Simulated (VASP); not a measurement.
# Si (P6_3/mmc) in VASP: a series of runs

Runs on Si. Level: PBE. Tasks: relaxation of cell and atoms.

All numbers are computed with VASP 6.6.1; they aren't measurements. Logs are shortened: lines on timing, memory, paths and dates and some standing lists are left out, and cuts for length are marked.

**1. The cell of the first run**

Symmetry: P6_3/mmc, No. 194, hexagonal system. The conventional cell has a = 2.447 Å, b = 2.447 Å, c = 4.067 Å, α = 90.00°, β = 90.00°, γ = 120.00°. Si (site symmetry -6m2) has 12 Si at 2.45 to 2.48 Å within 3.2 Å.

**2. Relaxation of cell and atoms, PBE, target pressure 55 GPa, at which the enthalpy is minimised**

INCAR

```
SYSTEM = Si
PREC = Accurate
ENCUT = 600
EDIFF = 1E-6
ISMEAR = -1
SIGMA = 0.1
LREAL = .FALSE.
LASPH = .TRUE.
NELM = 100
ALGO = Normal
ISIF = 3
LWAVE = .FALSE.
LCHARG = .FALSE.
GGA = PE
IBRION = 2
NSW = 32
EDIFFG = -0.005
PSTRESS = 550.0
```

KPOINTS

```
Automatic mesh
0
G
  17 17 9
  0 0 0
```

POSCAR

```
Si
1.0
    2.4465905715      0.0000000000      0.0000000000
   -1.2232952857      2.1188095875      0.0000000000
    0.0000000000      0.0000000000      4.0667550491
Si
2
Direct
    0.3333333333      0.6666666667      0.2500000000
    0.6666666667      0.3333333333      0.7500000000
```

Potentials or basis: VASP PAW PBE potentials, release 64 (Si).

On the command line:

```sh
$ cat potpaw_PBE.64/Si/POTCAR > POTCAR
$ mpirun -np 1 vasp_std > vasp.out
```

OUTCAR:

```text
SYSTEM = Si
   PREC = Accurate
   ENCUT = 600
   EDIFF = 1E-6
   ISMEAR = -1
   LREAL = .FALSE.
   LASPH = .TRUE.
   NELM = 100
   ISIF = 3
   GGA = PE
   IBRION = 2
   NSW = 32
   EDIFFG = -0.005
   PSTRESS = 550.0

 ion  position               nearest neighbor table
   1  0.333  0.667  0.250-   2 2.48   2 2.48   2 2.48   2 2.48   2 2.48   2 2.48
   2  0.667  0.333  0.750-   1 2.48   1 2.48   1 2.48   1 2.48   1 2.48   1 2.48

  LATTYP: Found a hexagonal cell.
 ALAT       =     2.4465905715
 C/A-ratio  =     1.6622131616

  Lattice vectors:

 A1 = (   2.4465905715,   0.0000000000,   0.0000000000)
 A2 = (  -1.2232952857,   2.1188095875,   0.0000000000)
 A3 = (   0.0000000000,   0.0000000000,   4.0667550491)

Analysis of symmetry for initial positions (statically):
=====================================================================
 Subroutine PRICEL returns:
 Original cell was already a primitive cell.

 Routine SETGRP: Setting up the symmetry group for a
 hexagonal supercell.

 Subroutine GETGRP returns: Found 24 space group operations
 (whereof 12 operations were pure point group operations)
 out of a pool of 24 trial point group operations.

The static configuration has the point symmetry D_3d.
 The point group associated with its full space group is D_6h.

Analysis of symmetry for dynamics (positions and initial velocities):
=====================================================================
 Subroutine PRICEL returns:
 Original cell was already a primitive cell.

 Routine SETGRP: Setting up the symmetry group for a
 hexagonal supercell.

 Subroutine GETGRP returns: Found 24 space group operations
 (whereof 12 operations were pure point group operations)
 out of a pool of 24 trial point group operations.

The dynamic configuration has the point symmetry D_3d.
 The point group associated with its full space group is D_6h.

 Subroutine INISYM returns: Found 24 space group operations
 (whereof 12 operations are pure point group operations),
 and found     1 'primitive' translations

----------------------------------------------------------------------------------------

                                     Primitive cell

  volume of cell :      21.0815

  direct lattice vectors                    reciprocal lattice vectors
     2.446590571  0.000000000  0.000000000     0.408732058  0.235981564  0.000000000
    -1.223295286  2.118809587  0.000000000     0.000000000  0.471963128  0.000000000
     0.000000000  0.000000000  4.066755049     0.000000000  0.000000000  0.245896295

  length of vectors
     2.446590571  2.446590571  4.066755049     0.471963128  0.471963128  0.245896295

  position of ions in fractional coordinates (direct lattice)
     0.333333333  0.666666667  0.250000000
     0.666666667  0.333333333  0.750000000

  ion indices of the primitive-cell ions
   primitive index   ion index
                 1           1
                 2           2

----------------------------------------------------------------------------------------

 KPOINTS: Automatic mesh

Automatic generation of k-mesh.
 Grid dimensions read from file:
 generate k-points for:   17   17    9

 Generating k-lattice:

  Cartesian coordinates                     Fractional coordinates (reciprocal lattice)
     0.024043062  0.013881268  0.000000000     0.058823529 -0.000000000  0.000000000
     0.000000000  0.027762537  0.000000000     0.000000000  0.058823529  0.000000000
     0.000000000  0.000000000  0.027321811     0.000000000  0.000000000  0.111111111

  Length of vectors
     0.027762537  0.027762537  0.027321811

  Shift w.r.t. Gamma in fractional coordinates (k-lattice)
     0.000000000  0.000000000  0.000000000

 Subroutine IBZKPT returns following result:
 ===========================================

 Found    165 irreducible k-points:

 Following reciprocal coordinates:
            Coordinates               Weight
  0.000000  0.000000  0.000000      1.000000
  0.058824  0.000000  0.000000      6.000000
  0.117647  0.000000  0.000000      6.000000
  0.176471  0.000000  0.000000      6.000000
  0.235294  0.000000  0.000000      6.000000
  0.294118  0.000000  0.000000      6.000000
[... 16 lines left out ...]
  0.411765  0.117647  0.000000     12.000000
  0.176471  0.176471  0.000000      6.000000
 [... further k-points ...]
   k-points           NKPTS =    165   k-points in BZ     NKDIM =    165   number of bands    NBANDS=      8
   number of dos      NEDOS =    301   number of ions     NIONS =      2
   total plane-waves  NPLWV =  12800
   dimension x,y,z NGX =    20 NGY =   20 NGZ =   32
   dimension x,y,z NGXF=    40 NGYF=   40 NGZF=   64
   ions per type =               2
   NGX,Y,Z   is equivalent  to a cutoff of  13.59, 13.59, 13.08 a.u.
   NGXF,Y,Z  is equivalent  to a cutoff of  27.18, 27.18, 26.16 a.u.
 SYSTEM =  Si
   PREC   = accura    normal or accurate (medium, high low for compatibility)
   ISTART =      0    job   : 0-new  1-cont  2-samecut
   ICHARG =      2    charge: 1-file 2-atom 10-const
   ISPIN  =      1    spin polarized calculation?
   LNONCOLLINEAR =      F non collinear calculations
   LSORBIT =      F    spin-orbit coupling
   LASPH  =      T    aspherical Exc in radial PAW
   ENCUT  =  600.0 eV  44.10 Ry    6.64 a.u.   4.89  4.89  8.12*2*pi/ulx,y,z
   NELM   =    100;   NELMIN=  2; NELMDL= -5     # of ELM steps
   EDIFF  = 0.1E-05   stopping-criterion for ELM
   LREAL  =      F    real-space projection
   EDIFFG = -.5E-02   stopping-criterion for IOM
   NSW    =     32    number of steps for IOM
   IBRION =      2    ionic relax: 0-MD 1-quasi-New 2-CG
   NFREE  =      1    steps in history (QN), initial steepest desc. (CG)
   ISIF   =      3    stress and relaxation
   ISYM   =      2    0-nonsym 1-usesym 2-fastsym
   POTIM  = 0.5000    time-step for ionic-motion
   TEBEG  =    0.0;   TEEND  =   0.0 temperature during run
   PSTRESS=  550.0 pullay stress
   NELECT =       8.0000    total number of electrons
   NUPDOWN=      -1.0000    fix difference up-down
   EMIN   =  10.00;   EMAX   =-10.00  energy-range for DOS
   EFERMI =   0.00;   METHOD = LEGACY
   ISMEAR =    -1;   SIGMA  =   0.10  broadening in eV -4-tet -1-fermi 0-gaus
   EFERMI_NEDOS =   21; number of points for ismear=-14 and -15
   IALGO  =     38    algorithm
   IMIX   =      4    mixing-type and parameters
     AMIX     =   0.40;   BMIX     =  1.00
     AMIX_MAG =   1.60;   BMIX_MAG =  1.00
  volume/ion in A,a.u.               =      10.54        71.13
  Fermi-wavevector in a.u.,A,eV,Ry     =   1.185235  2.239769 19.113215  1.404782
  Thomas-Fermi vector in A             =   2.321433
   LORBIT       =      0    0 simple, 1 ext, 2 COOP (PROOUT), +10 PAW based schemes
   GGA     = PE    functional components
   LHFCALC =     F    Hartree Fock is set to
   AEXX    =    0.0000 exact exchange contribution
   IVDW    =     0    specifies the selected vdW correction
   LEPSILON=     F    determine dielectric tensor
   LRPA    =     F    only Hartree local field effects (RPA)
 conjugate gradient relaxation of ions
 non-spin polarized calculation
  energy-cutoff  :      600.00
  volume of cell :       21.08
 maximum number of plane-waves:       724
 NGX is ok and might be reduce to    20
   NGX =  9   NGY =  9   NGZ = 17

--------------------------------------- Ionic step        1  -------------------------------------------

 number of electron       8.0000000 magnetization

 Free energy of the ion-electron system (eV)
  ---------------------------------------------------
  ext. energy  EPLUGINS =         0.00000000
  ---------------------------------------------------
  free energy    TOTEN  =        -8.87840338 eV

  energy without entropy =       -8.85816728  energy(sigma->0) =       -8.86828533

------------------------ aborting loop because EDIFF is reached ----------------------------------------

  FORCE on cell =-STRESS in cart. coord.  units (eV):
  Direction    XX          YY          ZZ          XY          YZ          ZX
  --------------------------------------------------------------------------------------
  -------------------------------------------------------------------------------------
  Total        7.1974752      7.1974752      7.2060409      0.0000000      0.0000000      0.0000000
  in kB      547.0027619    547.0027618    547.6537463      0.0000000      0.0000000      0.0000000
  external PRESSURE =      -2.7802433 kB  Pullay stress =     550.0000000 kB

 VOLUME and BASIS-vectors are now :
 -----------------------------------------------------------------------------
  energy-cutoff  :      600.00
  volume of cell :       21.08
      direct lattice vectors                 reciprocal lattice vectors
     2.446590571  0.000000000  0.000000000     0.408732058  0.235981564  0.000000000
    -1.223295286  2.118809587  0.000000000     0.000000000  0.471963128  0.000000000
     0.000000000  0.000000000  4.066755049     0.000000000  0.000000000  0.245896295
[... 46 lines left out ...]
  FREE ENERGIE OF THE ION-ELECTRON SYSTEM (eV)
  ---------------------------------------------------
  free  energy   TOTEN  =        -8.8592218556 eV

  energy  without entropy=       -8.8389754436  energy(sigma->0) =       -8.84909865

  enthalpy is  TOTEN    =        -1.6414500664 eV   P V=        7.2177717892

--------------------------------------- Ionic step        3  -------------------------------------------

 number of electron       8.0000000 magnetization

 Free energy of the ion-electron system (eV)
  ---------------------------------------------------
  ext. energy  EPLUGINS =         0.00000000
  ---------------------------------------------------
  free energy    TOTEN  =        -8.87175109 eV

  energy without entropy =       -8.85151159  energy(sigma->0) =       -8.86163134

 E-fermi :  14.8660     XC(G=0): -12.5258

 val. band max:       14.8448688983   @ k =   0.3529   0.1765   0.4444
 cond. band min:      14.8767945998   @ k =   0.3529   0.0588   0.2222
 fundamental gap:      0.0319257015
 Fermi energy:        14.8659837679

 k-point     1 :       0.0000    0.0000    0.0000
  band No.  band energies     occupation
      1      -2.7997      2.00000
      2       5.6132      2.00000
      3       5.9476      2.00000
      4      26.0814      0.00000
      5      26.0814      0.00000
      6      26.5086      0.00000
      7      26.5086      0.00000
      8      27.2646      0.00000

 k-point     2 :       0.0588    0.0000    0.0000
  band No.  band energies     occupation
      1      -2.6877      2.00000
      2       5.7174      2.00000
      3       6.0554      2.00000
      4      23.8663      0.00000
      5      24.7744      0.00000
      6      26.2624      0.00000
      7      27.9959      0.00000
      8      28.2137      0.00000
[... 221 lines left out ...]
 k-point    23 :       0.4118    0.1176    0.0000
  band No.  band energies     occupation
      1       4.5223      2.00000
      2       6.3133      2.00000
      3      12.4436      2.00000
      4      12.9395      2.00000
      5      14.2594      1.99537
      6      14.6083      1.85874
      7      16.7498      0.00000
      8      23.4855      0.00000

 k-point    24 :       0.1765    0.1765    0.0000
  band No.  band energies     occupation
      1       0.1959      2.00000
      2       8.4236      2.00000
      3       8.7171      2.00000
      4      14.6619      1.76996
      5      15.0312      0.32159
      6      21.8395      0.00000
      7      22.4564      0.00000
      8      23.5676      0.00000

 [... further k-points ...]
[... 5 lines left out ...]
  --------------------------------------------------------------------------------------
  -------------------------------------------------------------------------------------
  Total        7.2285271      7.2285271      7.2364135      0.0000000     -0.0000000     -0.0000000
  in kB      549.8695201    549.8695201    550.4694333      0.0000000     -0.0000000     -0.0000000
  external PRESSURE =       0.0694912 kB  Pullay stress =     550.0000000 kB

 VOLUME and BASIS-vectors are now :
 -----------------------------------------------------------------------------
  energy-cutoff  :      600.00
  volume of cell :       21.06
      direct lattice vectors                 reciprocal lattice vectors
     2.445779940  0.000000000  0.000000000     0.408867529  0.236059778  0.000000000
    -1.222889970  2.118107560 -0.000000000    -0.000000000  0.472119556  0.000000000
     0.000000000  0.000000000  4.065700264    -0.000000000  0.000000000  0.245960089

 POSITION                                       TOTAL-FORCE (eV/Angst)
 -----------------------------------------------------------------------------------
     -0.00000      1.41207      1.01643        -0.000000      0.000000     -0.000000
      1.22289      0.70604      3.04928         0.000000     -0.000000      0.000000
 -----------------------------------------------------------------------------------
    total drift:                               -0.000000      0.000000     -0.000000

  FREE ENERGIE OF THE ION-ELECTRON SYSTEM (eV)
  ---------------------------------------------------
  free  energy   TOTEN  =        -8.8717510945 eV

  energy  without entropy=       -8.8515115939  energy(sigma->0) =       -8.86163134

  enthalpy is  TOTEN    =        -1.6415087545 eV   P V=        7.2302423400

 reached required accuracy - stopping structural energy minimisation
```

Run time: 21 s. Hardware: 1 thread of AMD EPYC 9R45 (Zen 5), shared host; peak memory 0.11 GiB.

What came out:

```
Free energy                                            : -8.8718 eV
Relaxed volume                                         : 10.53 Å³/atom
Relaxed cell                                           : a = 2.446 Å, b = 2.446 Å, c = 4.066 Å, α = 90.00°, β = 90.00°, γ = 120.00°
Space group after relaxing (to 0.05 Å)                 : P6_3/mmc (No. 194)
Energy change on relaxing (the enthalpy is what falls) : +3.3 meV/atom
Ionic steps                                            : 3
Pressure after relaxing                                : 55.0 GPa
Band gap on the k mesh                                 : zero (band 4 reaches 26.08 eV, above the bottom of band 5 at 11.23 eV)
```

Step by step:
| step | energy change (eV) | largest force (eV/Å) | pressure (GPa) | volume (Å³) |
| --- | --- | --- | --- | --- |
| 1 | 0.0000 | 0.0000 | 54.72 | 21.08 |
| 2 | 0.0192 | 0.0000 | 55.53 | 21.03 |
| 3 | 0.0067 | 0.0000 | 55.01 | 21.06 |

Final structure:
```yaml
crystal:
  lattice:
    - [2.44578, 0.00000, 0.00000]
    - [-1.22289, 2.11811, 0.00000]
    - [0.00000, 0.00000, 4.06570]
  atoms:
    - { symbol: Si, position: [0.33333, 0.66667, 0.25000] }
    - { symbol: Si, position: [0.66667, 0.33333, 0.75000] }
```

Caveat: the cell is relaxed towards a set pressure, so the enthalpy falls and the energy may rise.

[end of part 1 of 2]
